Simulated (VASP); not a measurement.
## VASP 6.6.1 run: InP

INCAR

```
LASPH = .TRUE.
ISIF = 2
NBANDS = 16
LWAVE = .FALSE.
ENCUT = 520
ICHARG = 11
NSW = 0
SIGMA = 0.02
IBRION = -1
LCHARG = .FALSE.
GGA = PE
ISMEAR = -1
EDIFF = 1E-7
LREAL = .FALSE.
NELM = 80
PREC = Accurate
```

KPOINTS

```
KPOINTS created by Atomic Simulation Environment
0
Gamma
8 8 8
0 0 0
```

POSCAR

```
In P
 1.0000000000000000
     0.0000000000000000    2.9537876347999998    3.0424012639000000
     2.9537876347999998    0.0000000000000000    3.0424012639000000
     2.9537876347999998    2.9537876347999998    0.0000000000000000
 In  P
   1   1
Cartesian
  0.0000000000000000  0.0000000000000000  0.0000000000000000
  1.4768938173999999  1.4768938173999999  1.5212006319500000
```

The recommended PBE PAW datasets give the neutral cell 18 valence electrons.

Command

```
mpirun -np 1 vasp_std
```

Standard output (part)

```
POSCAR found type information on POSCAR InP
 POSCAR found :  2 types and       2 ions
 LDA part: xc-table for (Slater+PW92), standard interpolation
 WARNING: stress and forces are not correct
 POSCAR, INCAR and KPOINTS ok, starting setup
 WAVECAR not read
 WARNING: CHGCAR is incomplete
|     EEEEEEE  RRRRRR   RRRRRR   OOOOOOO  RRRRRR      ###     ###     ###     |
|     E        R     R  R     R  O     O  R     R     ###     ###     ###     |
|     E        R     R  R     R  O     O  R     R     ###     ###     ###     |
|     EEEEE    RRRRRR   RRRRRR   O     O  RRRRRR       #       #       #      |
|     E        R    R   R    R   O     O  R    R      ###     ###     ###     |
|     EEEEEEE  R     R  R     R  OOOOOOO  R     R     ###     ###     ###     |
|     ERROR: charge density could not be read from file CHGCAR for            |
|     ICHARG>10                                                               |
|       ---->  I REFUSE TO CONTINUE WITH THIS SICK JOB ... BYE!!! <----       |
```

VASP stopped before the first electronic step.

Task: What is wrong with this input?

Result: Density file missing or never updated. VASP stopped before the first electronic step.

The VASP run behind this (2 atoms in its input) lasted 1.2 s of wall time on one MPI rank of Intel Xeon Platinum 8488C. The host was shared with other jobs.
